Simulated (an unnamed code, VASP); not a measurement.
**Cross-check of TiTe2 between VASP and the unnamed code**

Wanted: the spread between two codes on one cell, functional and k mesh. The cell is taken from a series of runs on this material, whose earlier steps may have relaxed, scaled, displaced or heated it; both programs get it as it stands.

Calculated with the unnamed code; plane waves, with VASP 6.6.1 beside it; PBE.

**1. The structure**

The cell holds 3 atoms: 1 Ti and 2 Te. Cell: a = 3.710 Å, b = 3.739 Å, c = 31.000 Å, α = 90.0°, β = 90.0°, γ = 119.8°. Vacuum lies along c.

**2. VASP: zone-centre phonons, PBE, pair 1**

Second derivatives magnify differences that forces hide, and they need a tight electronic threshold.

Lines of VASP's logs that name or quote its potential files are left out.

INCAR

```
SYSTEM = TiTe2
PREC = Accurate
ENCUT = 500
EDIFF = 1E-08
NELM = 120
ISMEAR = 0
SIGMA = 0.01
LREAL = .FALSE.
ALGO = Normal
GGA = PE
NBANDS = 18
LASPH = .TRUE.
LORBIT = 11
LWAVE = .FALSE.
LCHARG = .FALSE.
ISIF = 2
IBRION = 8
GGA_COMPAT = .FALSE.
NELMDL = -8
KPAR = 2
```

POSCAR

```
TiTe2
1.0
    3.7103899003      0.0000000000      0.0000000000
   -1.8551949501      3.2457494057      0.0000000000
    0.0000000000      0.0000000000     31.0000000000
Ti Te
1 2
Direct
    0.3340495073      0.6680990146      0.3225806452
    0.6663085796      0.3326171593      0.3803736770
    0.6663085796      0.3326171593      0.2647876135
```

KPOINTS

```
Automatic mesh
0
Gamma
12 12 1
0 0 0
```

Potentials, in the order of the species: Ti_sv and Te (PBE family, release 64).

Run with:

```bash
> mpirun -np 2 vasp_std
```

Numbers of over 12 decimals in the logs are rounded to 6 here.

The program printed:

```text
[banner, memory and clock lines left out]
running    2 mpi-ranks, on    1 nodes
 distrk:  each k-point on    1 cores,    2 groups
 distr:  one band on    1 cores,    1 groups

 POSCAR found type information on POSCAR TiTe
 POSCAR found :  2 types and       3 ions
 LDA part: xc-table for (Slater+PW92), standard interpolation
 POSCAR, INCAR and KPOINTS ok, starting setup
 FFT: planning ... GRIDC
 FFT: planning ... GRID_SOFT
 FFT: planning ... GRID
 WAVECAR not read
 entering main loop
       N       E                     dE             d eps       ncg     rms          rms(c)
DAV:   1     0.148560461283E+03    0.14856E+03   -0.99186E+03  1892   0.938E+02
DAV:   2     0.136460816083E+01   -0.14720E+03   -0.14440E+03  2102   0.220E+02
DAV:   3    -0.170036924067E+02   -0.18368E+02   -0.18245E+02  2848   0.709E+01
DAV:   4    -0.180957036613E+02   -0.10920E+01   -0.10869E+01  2172   0.167E+01
DAV:   5    -0.182006895148E+02   -0.10499E+00   -0.10490E+00  2394   0.413E+00
DAV:   6    -0.182016841481E+02   -0.99463E-03   -0.99453E-03  2082   0.514E-01
DAV:   7    -0.182017237710E+02   -0.39623E-04   -0.39622E-04  2414   0.888E-02
DAV:   8    -0.182017240466E+02   -0.27565E-06   -0.27555E-06  2096   0.862E-03    0.119E+01
DAV:   9    -0.187611458357E+02   -0.55942E+00   -0.41500E+01  1870   0.397E+01    0.171E+01
DAV:  10    -0.164567334626E+02    0.23044E+01   -0.49156E+01  2052   0.393E+01    0.665E+00
DAV:  11    -0.159908496120E+02    0.46588E+00   -0.14854E+00  1756   0.844E+00    0.304E+00
DAV:  12    -0.158947128797E+02    0.96137E-01   -0.11551E+00  2232   0.702E+00    0.166E+00
DAV:  13    -0.158904640307E+02    0.42488E-02   -0.32130E-01  1736   0.443E+00    0.103E+00
DAV:  14    -0.158796394961E+02    0.10825E-01   -0.75469E-02  1670   0.211E+00    0.255E-01
[...]
DAV:  26    -0.158795662878E+02   -0.76479E-06   -0.23950E-08  1628   0.928E-04    0.967E-04
DAV:  27    -0.158795684671E+02   -0.21793E-05   -0.53845E-08  1520   0.114E-03    0.320E-04
DAV:  28    -0.158795691210E+02   -0.65391E-06   -0.17024E-08  1554   0.689E-04    0.798E-04
DAV:  29    -0.158795696730E+02   -0.55200E-06   -0.47058E-09  1320   0.373E-04    0.255E-04
DAV:  30    -0.158795698157E+02   -0.14267E-06   -0.25107E-10  1332   0.180E-04    0.132E-04
DAV:  31    -0.158795699243E+02   -0.10867E-06   -0.11359E-09  1324   0.260E-04    0.393E-05
DAV:  32    -0.158795699506E+02   -0.26221E-07    0.59476E-10  1008   0.893E-05    0.393E-05
DAV:  33    -0.158795699541E+02   -0.35698E-08    0.83863E-10   888   0.446E-05
   1 F= -.15879570E+02 E0= -.15879570E+02  d E =-.840636E-14
 Linear response reoptimize wavefunctions to high precision
DAV:   1    -0.158795699592E+02   -0.50622E-08    0.83837E-10  1124   0.347E-05
DAV:   2    -0.158795699592E+02   -0.90949E-11    0.87593E-10   902   0.124E-05
 Linear response DOF=           6
 Linear response progress:
  Degree of freedom:   1/  6
       N       E                     dE             d eps       ncg     rms          rms(c)
RMM:   1    -0.738419609926E+00   -0.73842E+00    0.91248E+00  2701   0.132E+02
RMM:   2    -0.701348727311E+00    0.37071E-01   -0.35577E-01  4412   0.466E+00    0.206E-01
RMM:   3    -0.698851335701E+00    0.24974E-02   -0.21629E-02  4978   0.954E-01    0.108E-01
RMM:   4    -0.699263125042E+00   -0.41179E-03   -0.16437E-02  5606   0.473E-01    0.405E-02
RMM:   5    -0.700619219579E+00   -0.13561E-02   -0.89185E-04  5784   0.149E-01    0.197E-02
RMM:   6    -0.701347535380E+00   -0.72832E-03   -0.25390E-04  5473   0.686E-02    0.104E-02
RMM:   7    -0.701324244554E+00    0.23291E-04   -0.48831E-05  5700   0.320E-02    0.336E-03
RMM:   8    -0.701243648365E+00    0.80596E-04   -0.15754E-05  6090   0.150E-02    0.135E-03
RMM:   9    -0.701277086947E+00   -0.33439E-04   -0.70698E-06  6286   0.655E-03    0.290E-04
RMM:  10    -0.701279648548E+00   -0.25616E-05   -0.45780E-06  6475   0.326E-03    0.237E-04
RMM:  11    -0.701290621556E+00   -0.10973E-04   -0.32811E-06  5941   0.193E-03    0.791E-05
[...]
Linear response progress:
  Degree of freedom:   2/  6
       N       E                     dE             d eps       ncg     rms          rms(c)
RMM:   1    -0.739530401123E+00   -0.73953E+00    0.90725E+00  1569   0.132E+02
RMM:   2    -0.702584777656E+00    0.36946E-01   -0.35859E-01  2561   0.467E+00    0.203E-01
RMM:   3    -0.700048222871E+00    0.25366E-02   -0.20843E-02  2884   0.942E-01    0.108E-01
RMM:   4    -0.700457925158E+00   -0.40970E-03   -0.16664E-02  3241   0.479E-01    0.437E-02
RMM:   5    -0.701305060683E+00   -0.84714E-03   -0.94678E-04  3174   0.160E-01    0.360E-02
RMM:   6    -0.702273628090E+00   -0.96857E-03   -0.25398E-04  3052   0.783E-02    0.145E-02
RMM:   7    -0.702695295380E+00   -0.42167E-03   -0.44370E-05  3181   0.402E-02    0.667E-03
RMM:   8    -0.702463099380E+00    0.23220E-03   -0.12496E-05  3441   0.194E-02    0.144E-03
RMM:   9    -0.702468093969E+00   -0.49946E-05   -0.29427E-06  3645   0.851E-03    0.689E-04
RMM:  10    -0.702478165099E+00   -0.10071E-04   -0.12485E-06  3812   0.357E-03    0.483E-04
RMM:  11    -0.702493508445E+00   -0.15343E-04   -0.64881E-07  3413   0.199E-03    0.131E-04
RMM:  12    -0.702500578143E+00   -0.70697E-05   -0.40543E-07  3462   0.111E-03    0.126E-04
RMM:  13    -0.702495678745E+00    0.48994E-05   -0.18298E-07  3528   0.652E-04    0.461E-05
[...]
RMM:   9    -0.736065432640E+00   -0.23476E-04   -0.23113E-05  3543   0.804E-03    0.940E-04
RMM:  10    -0.736082210282E+00   -0.16778E-04   -0.17021E-05  3423   0.591E-03    0.691E-04
RMM:  11    -0.736095291177E+00   -0.13081E-04   -0.13859E-05  3283   0.454E-03    0.303E-04
RMM:  12    -0.736089113059E+00    0.61781E-05   -0.10940E-05  3369   0.356E-03    0.117E-04
RMM:  13    -0.736085892819E+00    0.32202E-05   -0.96473E-06  3271   0.294E-03    0.185E-04
RMM:  14    -0.736088566123E+00   -0.26733E-05   -0.78205E-06  3281   0.247E-03    0.631E-05
[...]
RMM:  18    -0.736089817625E+00    0.68308E-06   -0.33833E-06  3329   0.132E-03    0.389E-04
RMM:  19    -0.736090003325E+00   -0.18570E-06   -0.26198E-06  3319   0.121E-03    0.410E-04
RMM:  20    -0.736090141415E+00   -0.13809E-06   -0.22225E-06  3155   0.103E-03    0.426E-04
RMM:  21    -0.736090113018E+00    0.28397E-07   -0.19429E-06  3049   0.888E-04    0.495E-04
RMM:  22    -0.736090174036E+00   -0.61018E-07   -0.17368E-06  3278   0.838E-04    0.590E-04
RMM:  23    -0.736090169732E+00    0.43038E-08   -0.15852E-06  3146   0.711E-04    0.641E-04
RMM:  24    -0.736090208258E+00   -0.38526E-07   -0.14021E-06  3402   0.631E-04    0.657E-04
RMM:  25    -0.736090136558E+00    0.71700E-07   -0.12668E-06  3775   0.609E-04    0.613E-04
 first order change of Fermi-energy  -0.77782E-03
 force on displaced ion       1 direction 3 :   0.000   0.008  -9.907
 Linear response progress:
  Degree of freedom:   4/  6
       N       E                     dE             d eps       ncg     rms          rms(c)
RMM:   1    -0.417230168558E-01   -0.41723E-01    0.14905E-02  6423   0.103E+00
RMM:   2    -0.408131068231E-01    0.90991E-03   -0.35593E-03  5458   0.321E-01    0.787E-02
RMM:   3    -0.410463442960E-01   -0.23324E-03   -0.76698E-04  6252   0.122E-01    0.442E-02
RMM:   4    -0.411394198581E-01   -0.93076E-04   -0.14285E-04  6695   0.491E-02    0.328E-02
RMM:   5    -0.413247936334E-01   -0.18537E-03   -0.46818E-05  5715   0.362E-02    0.366E-03
RMM:   6    -0.413229217199E-01    0.18719E-05   -0.12688E-05  6893   0.148E-02    0.324E-03
RMM:   7    -0.413183466989E-01    0.45750E-05   -0.42813E-06  6861   0.664E-03    0.557E-04
RMM:   8    -0.413196451284E-01   -0.12984E-05   -0.28895E-06  6984   0.319E-03    0.393E-04
RMM:   9    -0.413198340725E-01   -0.18894E-06    0.97058E-07  6923   0.158E-03    0.290E-04
RMM:  10    -0.413200496772E-01   -0.21560E-06   -0.97508E-07  7060   0.843E-04    0.164E-04
RMM:  11    -0.413200803877E-01   -0.30710E-07    0.42339E-07  7124   0.457E-04    0.483E-05
RMM:  12    -0.413201070250E-01   -0.26637E-07   -0.21742E-07  7202   0.236E-04    0.206E-05
RMM:  13    -0.413201259659E-01   -0.18941E-07    0.93764E-08  7165   0.129E-04    0.133E-05
RMM:  14    -0.413201455525E-01   -0.19587E-07   -0.42885E-08  7166   0.737E-05    0.379E-06
RMM:  15    -0.413201323033E-01    0.13249E-07    0.21982E-08  7206   0.408E-05    0.122E-06
RMM:  16    -0.413201320813E-01    0.22201E-09   -0.29382E-08  7098   0.222E-05    0.132E-06
 first order change of Fermi-energy   0.37811E-04
 force on displaced ion       2 direction 1 :  -1.954   0.017  -0.002
 Linear response progress:
  Degree of freedom:   5/  6
       N       E                     dE             d eps       ncg     rms          rms(c)
RMM:   1    -0.420046087658E-01   -0.42005E-01    0.15339E-02  3715   0.103E+00
RMM:   2    -0.410466181051E-01    0.95799E-03   -0.36765E-03  3201   0.320E-01    0.769E-02
RMM:   3    -0.412686993334E-01   -0.22208E-03   -0.76621E-04  3590   0.122E-01    0.423E-02
RMM:   4    -0.413591086005E-01   -0.90409E-04   -0.13545E-04  3926   0.506E-02    0.329E-02
RMM:   5    -0.415267928880E-01   -0.16768E-03   -0.34167E-05  3329   0.340E-02    0.475E-03
RMM:   6    -0.415379737326E-01   -0.11181E-04   -0.10520E-05  3843   0.157E-02    0.485E-03
RMM:   7    -0.415372535808E-01    0.72015E-06   -0.24155E-06  3721   0.756E-03    0.349E-03
RMM:   8    -0.415339309556E-01    0.33226E-05   -0.19133E-07  3739   0.403E-03    0.600E-04
RMM:   9    -0.415328553851E-01    0.10756E-05   -0.44731E-06  4115   0.197E-03    0.286E-04
RMM:  10    -0.415332662241E-01   -0.41084E-06    0.88339E-09  4133   0.889E-04    0.126E-04
RMM:  11    -0.415334585194E-01   -0.19230E-06   -0.26753E-07  4152   0.458E-04    0.541E-05
RMM:  12    -0.415335674804E-01   -0.10896E-06    0.43243E-07  4187   0.246E-04    0.213E-05
RMM:  13    -0.415335632424E-01    0.42380E-08   -0.80901E-08  4200   0.131E-04    0.767E-06
 first order change of Fermi-energy  -0.10986E+01
 force on displaced ion       2 direction 2 :  -0.000  -2.120   0.027
 Linear response progress:
  Degree of freedom:   6/  6
       N       E                     dE             d eps       ncg     rms          rms(c)
RMM:   1    -0.823752694727E-01   -0.82375E-01    0.36830E-02  3623   0.120E+00
RMM:   2    -0.811545777706E-01    0.12207E-02   -0.47172E-03  3372   0.337E-01    0.114E-01
RMM:   3    -0.813522970931E-01   -0.19772E-03   -0.10066E-03  2990   0.229E-01    0.130E-01
RMM:   4    -0.811541414228E-01    0.19816E-03   -0.40942E-04  2984   0.167E-01    0.499E-02
RMM:   5    -0.811810866665E-01   -0.26945E-04   -0.13520E-04  3764   0.622E-02    0.334E-02
RMM:   6    -0.812178956259E-01   -0.36809E-04   -0.31433E-05  3530   0.357E-02    0.119E-02
RMM:   7    -0.812191239542E-01   -0.12283E-05   -0.12049E-05  3816   0.181E-02    0.539E-03
RMM:   8    -0.812188892845E-01    0.23467E-06   -0.72174E-06  3913   0.927E-03    0.261E-03
RMM:   9    -0.812202633817E-01   -0.13741E-05   -0.19447E-06  3861   0.459E-03    0.638E-04
RMM:  10    -0.812210687724E-01   -0.80539E-06   -0.34862E-06  3994   0.211E-03    0.539E-04
RMM:  11    -0.812223328000E-01   -0.12640E-05    0.88348E-07  3901   0.114E-03    0.194E-04
RMM:  12    -0.812228067706E-01   -0.47397E-06   -0.11255E-07  3759   0.663E-04    0.976E-05
RMM:  13    -0.812234883691E-01   -0.68160E-06   -0.45715E-07  3626   0.439E-04    0.695E-05
RMM:  14    -0.812238465330E-01   -0.35816E-06   -0.54509E-07  3782   0.271E-04    0.531E-05
RMM:  15    -0.812240879516E-01   -0.24142E-06   -0.33885E-07  3758   0.168E-04    0.165E-05
RMM:  16    -0.812241214885E-01   -0.33537E-07    0.14617E-09  3807   0.113E-04    0.161E-05
RMM:  17    -0.812241311414E-01   -0.96529E-08   -0.62063E-08  3992   0.518E-05    0.967E-06
 first order change of Fermi-energy   0.12460E+01
 force on displaced ion       2 direction 3 :   0.000   0.062  -7.605
 Linear response finished
```

OUTCAR, selected parts (step 2):

```text
ion  position               nearest neighbor table
   1  0.334  0.668  0.323-   3 2.80   3 2.80   2 2.80   2 2.80   3 2.80   2 2.80
   2  0.666  0.333  0.380-   1 2.80   1 2.80   1 2.80   3 3.58
   3  0.666  0.333  0.265-   1 2.80   1 2.80   1 2.80   2 3.58

  LATTYP: Found a base centered orthorhombic cell.
 ALAT       =     3.7103899003
 B/A-ratio  =     1.7495462703
 C/A-ratio  =     8.3549170931

 Subroutine GETGRP returns: Found  4 space group operations
 (whereof  2 operations were pure point group operations)

The static configuration has the point symmetry C_1h.
 The point group associated with its full space group is C_2v.

 Found     43 irreducible k-points:

   k-points           NKPTS =     43   k-points in BZ     NKDIM =     43   number of bands    NBANDS=     18

   dimension x,y,z NGX =    28 NGY =   28 NGZ =  240
   dimension x,y,z NGXF=    56 NGYF=   56 NGZF=  480

   ENCUT  =  500.0 eV  36.75 Ry    6.06 a.u.   6.76  6.82 56.52*2*pi/ulx,y,z

   NELECT =      24.0000    total number of electrons

 k-points in reciprocal lattice and weights: Automatic mesh
   0.00000000  0.00000000  0.00000000       0.007
   0.08333333 -0.00000000  0.00000000       0.028
   0.16666667 -0.00000000  0.00000000       0.028
   0.25000000  0.00000000  0.00000000       0.028
   0.33333333  0.00000000  0.00000000       0.028
   0.41666667 -0.00000000  0.00000000       0.028
   0.50000000  0.00000000  0.00000000       0.014
   0.00000000  0.08333333  0.00000000       0.014
   0.08333333  0.08333333  0.00000000       0.028
[...]
0.16666667  0.41666667  0.00000000       0.014
   0.00000000  0.50000000  0.00000000       0.007

 average (electrostatic) potential at core
       1 -83.9347       2 -96.4005       3 -96.4005

  Total        0.4225862      0.1360946      0.0395659      0.0000000      0.0000000      0.0000000
  in kB        1.8135506      0.5840568      0.1697992      0.0000000      0.0000000      0.0000000
  external PRESSURE =       0.8558022 kB  Pullay stress =       0.0000000 kB

  energy-cutoff  :      500.00
  volume of cell :      373.33
      direct lattice vectors                 reciprocal lattice vectors
     3.710389900  0.000000000  0.000000000     0.269513455  0.154047629  0.000000000
    -1.855194950  3.245749406  0.000000000     0.000000000  0.308095258  0.000000000
     0.000000000  0.000000000 31.000000000     0.000000000  0.000000000  0.032258065

 POSITION                                       TOTAL-FORCE (eV/Angst)
 -----------------------------------------------------------------------------------
      0.00000      2.16848     10.00000         0.000000      0.000945      0.000000
      1.85519      1.07959     11.79158        -0.000000     -0.000472      0.014636
      1.85519      1.07959      8.20842        -0.000000     -0.000472     -0.014636
 -----------------------------------------------------------------------------------
    total drift:                                0.000000      0.000588     -0.000022

 Eigenvectors and eigenvalues of the dynamical matrix
 ----------------------------------------------------

   1 f  =    7.751763 THz    48.705761 2PiTHz  258.570966 cm-1    32.058699 meV
             X         Y         Z           dx          dy          dz
      0.000000  2.168482 10.000000     0.000000   -0.000000    0.917357
      1.855195  1.079592 11.791584     0.000000    0.003071   -0.281457
      1.855195  1.079592  8.208416    -0.000000   -0.003071   -0.281457

   2 f  =    5.632742 THz    35.391564 2PiTHz  187.888062 cm-1    23.295140 meV
             X         Y         Z           dx          dy          dz
      0.000000  2.168482 10.000000    -0.000000   -0.917474   -0.000000
      1.855195  1.079592 11.791584     0.000000    0.281057   -0.011301
      1.855195  1.079592  8.208416     0.000000    0.281057    0.011301

   3 f  =    5.384459 THz    33.831551 2PiTHz  179.606207 cm-1    22.268322 meV
             X         Y         Z           dx          dy          dz
      0.000000  2.168482 10.000000    -0.917699    0.000000    0.000000
      1.855195  1.079592 11.791584     0.280916   -0.000000    0.000000
      1.855195  1.079592  8.208416     0.280916   -0.000000   -0.000000

   4 f  =    4.428245 THz    27.823485 2PiTHz  147.710359 cm-1    18.313742 meV
             X         Y         Z           dx          dy          dz
      0.000000  2.168482 10.000000    -0.000000    0.014581    0.000000
      1.855195  1.079592 11.791584     0.000000   -0.004631   -0.707016
      1.855195  1.079592  8.208416     0.000000   -0.004631    0.707016

   5 f  =    1.762639 THz    11.074988 2PiTHz   58.795310 cm-1     7.289686 meV
             X         Y         Z           dx          dy          dz
      0.000000  2.168482 10.000000    -0.000000   -0.000000    0.003978
      1.855195  1.079592 11.791584    -0.000000   -0.707100   -0.001231
      1.855195  1.079592  8.208416     0.000000    0.707100   -0.001231

   6 f  =    1.705166 THz    10.713875 2PiTHz   56.878219 cm-1     7.051997 meV
             X         Y         Z           dx          dy          dz
      0.000000  2.168482 10.000000    -0.000000    0.000000    0.000000
      1.855195  1.079592 11.791584     0.707107   -0.000000   -0.000000
      1.855195  1.079592  8.208416    -0.707107    0.000000   -0.000000

   7 f/i=    0.001019 THz     0.006405 2PiTHz    0.034001 cm-1     0.004216 meV
             X         Y         Z           dx          dy          dz
      0.000000  2.168482 10.000000    -0.000000    0.397528    0.000000
      1.855195  1.079592 11.791584    -0.000000    0.648834   -0.000151
      1.855195  1.079592  8.208416    -0.000000    0.648834    0.000151

   8 f/i=    0.001108 THz     0.006964 2PiTHz    0.036972 cm-1     0.004584 meV
             X         Y         Z           dx          dy          dz
      0.000000  2.168482 10.000000     0.397276    0.000000    0.000000
      1.855195  1.079592 11.791584     0.648911    0.000000    0.000000
      1.855195  1.079592  8.208416     0.648911    0.000000    0.000000

   9 f/i=    0.004901 THz     0.030792 2PiTHz    0.163470 cm-1     0.020268 meV
             X         Y         Z           dx          dy          dz
      0.000000  2.168482 10.000000    -0.000000   -0.000000    0.398045
      1.855195  1.079592 11.791584    -0.000000   -0.000010    0.648676
      1.855195  1.079592  8.208416    -0.000000    0.000010    0.648676

 ELASTIC MODULI CONTR FROM IONIC RELAXATION (kBar)
 Direction    XX          YY          ZZ          XY          YZ          ZX
 --------------------------------------------------------------------------------
 XX         -37.4889    -14.8847    -84.9053     -0.0000      0.0000     -0.0000
 YY         -14.8847    -34.2769    -83.9609     -0.0000      0.0000     -0.0000
 ZZ         -84.9053    -83.9609   -281.3083     -0.0000      0.0000     -0.0000
 XY          -0.0000     -0.0000     -0.0000    -14.7807     -0.0000      0.0000
 YZ           0.0000      0.0000      0.0000     -0.0000    -44.4408     -0.0000
 ZX          -0.0000     -0.0000     -0.0000      0.0000     -0.0000    -31.9859
 --------------------------------------------------------------------------------
```

(Part 1 of 2 ends here.)

[Lines on the potential files, build, host, timing and source positions are cut from VASP's logs without a mark.]

[Logs are printed without paths, hosts, clocks, repeated set-up lines and the standing remarks that a program may print on its own settings, such as how far it seeks lower states.]

[Hosts, paths, dates, database ids (printed as entryN), source tags and the programs' standing remarks are cut or masked in the printed files.]

[VASP runs that did not converge can be left out without a line of their own.]
